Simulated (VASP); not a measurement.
A convergence study with VASP on PbS (rock salt): one setting is varied, all else stays as given below, so the limit is that of these other settings. Each run relaxes cell and ions from the cell shown. The basis is that of the starting cell, so low cut-offs carry a Pulay error.

```yaml
crystal:
  lattice:
    - [0.00000, 2.97000, 2.97000]
    - [2.97000, 0.00000, 2.97000]
    - [2.97000, 2.97000, 0.00000]
  atoms:
    - { symbol: Pb, position: [0.00000, 0.00000, 0.00000] }
    - { symbol: S, position: [0.50000, 0.50000, 0.50000] }
```

Level of theory: PBEsol GGA, VASP's PBE PAW potentials (set 64) (plane waves; VASP 6.6.1). The tightest run used: 700 eV cut-off, 7×7×7 Γ-centred mesh, Gaussian smearing of 0.050 eV, potentials Pb_d S.

Gaps are read on the run's mesh, without spin–orbit coupling. PbS has its band edges at L, which a 7×7×7 Γ-centred mesh misses, so the gaps listed are well above the true gap at this level and only show how the cut-off acts.

The settings run are ENCUT = 200; ENCUT = 250; ENCUT = 300; ENCUT = 350; ENCUT = 400; ENCUT = 450; ENCUT = 500; ENCUT = 550; ENCUT = 600; ENCUT = 650; ENCUT = 700. From which on does the relaxed volume stay within 0.1 Å³/atom of the tightest run?

From ENCUT = 400 on: it is off by 0.014 there and by no more than 0.1 in any finer run, while ENCUT = 350 is off by 0.118.
```json
[
 {"setting": "ENCUT = 200", "relaxed volume (Å³/atom)": "23.319", "E (eV/atom)": "-4.8059", "gap on the mesh (eV)": "0.863", "plane waves": "343", "difference judged (Å³/atom)": "2.365"},
 {"setting": "ENCUT = 250", "relaxed volume (Å³/atom)": "25.420", "E (eV/atom)": "-4.7294", "gap on the mesh (eV)": "0.873", "plane waves": "489", "difference judged (Å³/atom)": "0.264"},
 {"setting": "ENCUT = 300", "relaxed volume (Å³/atom)": "25.460", "E (eV/atom)": "-4.7315", "gap on the mesh (eV)": "0.874", "plane waves": "630", "difference judged (Å³/atom)": "0.224"},
 {"setting": "ENCUT = 350", "relaxed volume (Å³/atom)": "25.566", "E (eV/atom)": "-4.7306", "gap on the mesh (eV)": "0.878", "plane waves": "793", "difference judged (Å³/atom)": "0.118"},
 {"setting": "ENCUT = 400", "relaxed volume (Å³/atom)": "25.670", "E (eV/atom)": "-4.7301", "gap on the mesh (eV)": "0.881", "plane waves": "966", "difference judged (Å³/atom)": "0.014"},
 {"setting": "ENCUT = 450", "relaxed volume (Å³/atom)": "25.673", "E (eV/atom)": "-4.7301", "gap on the mesh (eV)": "0.881", "plane waves": "1154", "difference judged (Å³/atom)": "0.011"},
 {"setting": "ENCUT = 500", "relaxed volume (Å³/atom)": "25.658", "E (eV/atom)": "-4.7302", "gap on the mesh (eV)": "0.881", "plane waves": "1363", "difference judged (Å³/atom)": "0.026"},
 {"setting": "ENCUT = 550", "relaxed volume (Å³/atom)": "25.668", "E (eV/atom)": "-4.7302", "gap on the mesh (eV)": "0.881", "plane waves": "1548", "difference judged (Å³/atom)": "0.016"},
 {"setting": "ENCUT = 600", "relaxed volume (Å³/atom)": "25.684", "E (eV/atom)": "-4.7302", "gap on the mesh (eV)": "0.882", "plane waves": "1807", "difference judged (Å³/atom)": "0.000"},
 {"setting": "ENCUT = 650", "relaxed volume (Å³/atom)": "25.688", "E (eV/atom)": "-4.7302", "gap on the mesh (eV)": "0.882", "plane waves": "1992", "difference judged (Å³/atom)": "0.004"},
 {"setting": "ENCUT = 700", "relaxed volume (Å³/atom)": "25.684", "E (eV/atom)": "-4.7303", "gap on the mesh (eV)": "0.882", "plane waves": "2229", "difference judged (Å³/atom)": "0.000"}
]
```

The compound is PbS in the rock salt structure.
